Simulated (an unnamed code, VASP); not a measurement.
# Cross-check of GeMo (NiAs type (invented)) between VASP and the unnamed code, part 2 of 2

Wanted: the spread between two codes on one cell, functional and k mesh. The cell is generated by rule, not measured, and may not be a known phase. Of the first pair: The two relaxations start from unlike cells of this crystal (the structure described is the unnamed code's start), so only their ends are compared.

VASP 6.6.1 and the unnamed code.

So far: Set-up; the unnamed code: relaxation of cell and atoms, PBE, pair 1; VASP: relaxation of cell and atoms, PBE, pair 1; Differences.

## (5) the unnamed code: relaxation of cell and atoms, PBE, pair 2

Level of this step: the unnamed code beside VASP: Kohn-Sham DFT, plane waves, PBE (unnamed code).

The relaxed volume is the usual yardstick between codes: in a stiff, nearly cubic crystal its relative difference is about their pressure difference at one cell divided by the bulk modulus. Its start cell is another than that of the pair before, and may be another structure of the material.

The cell is taken from a series of runs on this material, whose earlier steps may have relaxed, scaled, displaced or heated it; both programs get it as it stands.

input.yaml

```yaml
crystal:
  lattice:
    - [3.1866854045, 0.0, 0.0]
    - [-1.5933427023, 2.7597505142, 0.0]
    - [0.0, 0.0, 7.2917984982]
  atoms:
    - { symbol: Mo, position: [0.0, 0.0, 0.0] }
    - { symbol: Mo, position: [0.0, 0.0, 0.5] }
    - { symbol: Ge, position: [0.3333333333, 0.6666666667, 0.25] }
    - { symbol: Ge, position: [0.6666666667, 0.3333333333, 0.75] }
kpoints:
  mp_grid: { grid: [15, 15, 6] }
hamiltonian:
  xc: pbe
scf:
  occupations: { method: gaussian, width: 0.1 }
output:
  forces: true
  stress: true
  eigenvalues: true
  write_density: true
  write_potential: true
  elf: true
  volumetric_format: npy
relax:
  adjacent_minimum: "off"
  f_tol: 0.005
  max_steps: 80
  cell: { stress_tol: 0.05 }
```

Launch:

```
$ dft run input.yaml --threads 2 --pin off --max-ram 5120MiB --backend cpu --events-out ev --progress --plain --runs-dir out
```

Numbers of over 12 decimals in the logs are rounded to 6 here.

What it wrote:

```text
[...]
Crystal: 4 atoms, lattice volume = 64.127 Å³
Basis set: ecut = 420 eV, 1249 PW (Γ), exchange–correlation on 48×48×100 points (8 copies of the dense FFT grid, shifted against one another)
Bands: 34, of which v1, the nominal top of the filled ones, is band 28 counted from 1 (27 counted from 0)
Symmetry: 24 space group operations
[...]
k-points: 108 of 1350
[...]
--- Relaxed structure (4 steps of the walk, 3 accepted, 1 SCFs on fresh bases) ---
[...]
cell:  # Å, volume = 64.2210 Å³
    - [3.198113, 2.897112212487498e-11, 0.0]
    - [-1.599056, 2.769647, 0.0]
    - [0.0, 0.0, 7.250344]
  atoms:
    - { symbol: Mo, position: [0, 0, 0] }
    - { symbol: Mo, position: [0, 0, 0.500000] }
    - { symbol: Ge, position: [0.333333, 0.666667, 0.250000] }
    - { symbol: Ge, position: [0.666667, 0.333333, 0.750000] }
[key lines of the parts left out:]
SCF converged after 9 iterations
Free energy (F): -18502.200990 eV
Fermi energy:    16.529379 eV
P = ⅓ Tr σ = -0.0033 GPa (-0.033 kbar)
```

Wall time 39 s (2 threads of Arm Neoverse V1, shared host).

## (6) VASP: relaxation of cell and atoms, PBE, pair 2

The same cell, functional, mesh and smearing now go to VASP, with its own data sets.

INCAR

```
SYSTEM = GeMo
PREC = Accurate
ENCUT = 500
EDIFF = 1E-07
NELM = 120
ISMEAR = 0
SIGMA = 0.1
LREAL = .FALSE.
ALGO = Normal
GGA = PE
NBANDS = 34
LASPH = .TRUE.
LORBIT = 11
LWAVE = .FALSE.
LCHARG = .FALSE.
ISIF = 3
IBRION = 2
NSW = 80
EDIFFG = -0.005
GGA_COMPAT = .FALSE.
NELMIN = 4
KPAR = 2
```

POSCAR

```
GeMo
1.0
    3.1866850000      0.0000000000      0.0000000000
   -1.5933430000      2.7597510000      0.0000000000
    0.0000000000      0.0000000000      7.2917980000
Mo Ge
2 2
Direct
    0.0000000000      0.0000000000      0.0000000000
    0.0000000000      0.0000000000      0.5000000000
    0.3333333333      0.6666666667      0.2500000000
    0.6666666667      0.3333333333      0.7500000000
```

KPOINTS

```
Automatic mesh
0
Gamma
15 15 6
0 0 0
```

Potentials, in the order of the species: Mo_sv and Ge_d (PBE family, release 64).

Launch:

```
$ mpirun -np 2 vasp_std
```

What it wrote:

```text
[... set-up lines as in an earlier step ...]
 entering main loop
       N       E                     dE             d eps       ncg     rms          rms(c)
DAV:   1     0.611451661795E+03    0.61145E+03   -0.28749E+04  9560   0.397E+03
DAV:   2     0.487195629897E+02   -0.56273E+03   -0.55102E+03  7488   0.823E+02
DAV:   3    -0.291879934897E+02   -0.77908E+02   -0.76254E+02  8546   0.207E+02
DAV:   4    -0.327570174888E+02   -0.35690E+01   -0.35111E+01  8698   0.452E+01
[...]
DAV:  13    -0.310796927397E+02    0.27203E-06   -0.21543E-06  8744   0.157E-02    0.679E-03
DAV:  14    -0.310796928611E+02   -0.12135E-06   -0.54983E-07  7898   0.723E-03    0.657E-04
DAV:  15    -0.310796928686E+02   -0.75379E-08   -0.25015E-08  4202   0.122E-03
   1 F= -.31079693E+02 E0= -.31074152E+02  d E =-.310797E+02
[...]
2 F= -.31080211E+02 E0= -.31074694E+02  d E =-.518569E-03
[...]
3 F= -.31080214E+02 E0= -.31074696E+02  d E =-.521541E-03
[...]
4 F= -.31080630E+02 E0= -.31075155E+02  d E =-.415119E-03
[...]
5 F= -.31080726E+02 E0= -.31075285E+02  d E =-.511914E-03
[...]
reached required accuracy - stopping structural energy minimisation
```

OUTCAR, selected parts (step 6):

```text
  Total       -0.0005868     -0.0005868     -0.0195069      0.0000000      0.0000000      0.0000000
  in kB       -0.0146167     -0.0146167     -0.4858643      0.0000000      0.0000000      0.0000000
  external PRESSURE =      -0.1716993 kB  Pullay stress =       0.0000000 kB

 POSITION                                       TOTAL-FORCE (eV/Angst)
 -----------------------------------------------------------------------------------
     -0.00000      0.00000      0.00000        -0.000000     -0.000000      0.000000
      0.00000      0.00000      3.62903        -0.000000     -0.000000      0.000000
     -0.00000      1.84695      1.81452         0.000000     -0.000000      0.000000
      1.59951      0.92348      5.44355        -0.000000      0.000000     -0.000000
 -----------------------------------------------------------------------------------
    total drift:                               -0.000000      0.000000      0.000000

  FREE ENERGIE OF THE ION-ELECTRON SYSTEM (eV)
  ---------------------------------------------------
  free  energy   TOTEN  =       -31.0807263238 eV

  energy  without entropy=      -31.0698430241  energy(sigma->0) =      -31.07528467

[... 1 part as in an earlier step ...]

[... 3 further parts left out ...]
[key lines of the parts left out:]
E-fermi :   9.8331
```

## (7) Side by side

The two programs side by side:

| quantity | unnamed code | VASP | difference |
| --- | --- | --- | --- |
| volume (Å³) | 64.22 | 64.33 | -0.16 % |
| edge a after relaxation, in the typed setting (Å) | 3.198 | 3.199 | -0.03 % |
| edge c after relaxation, in the typed setting (Å) | 7.250 | 7.258 | -0.11 % |

## (8) What came out

| Property | Result |
| --- | --- |
| difference in edge c after relaxation, in the typed setting (relaxation of cell and atoms, PBE, pair 1) | -0.19 % |
| difference in volume (relaxation of cell and atoms, PBE, pair 2) | -0.16 % |

What this shows: The difference in edge c after relaxation, in the typed setting is -0.19 % (relaxation of cell and atoms, PBE, pair 1), within the 1.2 % picked in this series as the mark of a large difference, as far as the stopping tolerances let one tell. How closely two codes agree says nothing of how well the functional describes the real material.

[Lines on the potential files, build, host, timing and source positions are cut from VASP's logs without a mark.]

[Logs are printed without paths, hosts, clocks, repeated set-up lines and the standing remarks that a program may print on its own settings, such as how far it seeks lower states.]

[Hosts, paths, dates, database ids (printed as entryN), source tags and the programs' standing remarks are cut or masked in the printed files.]

[VASP runs that did not converge can be left out without a line of their own.]
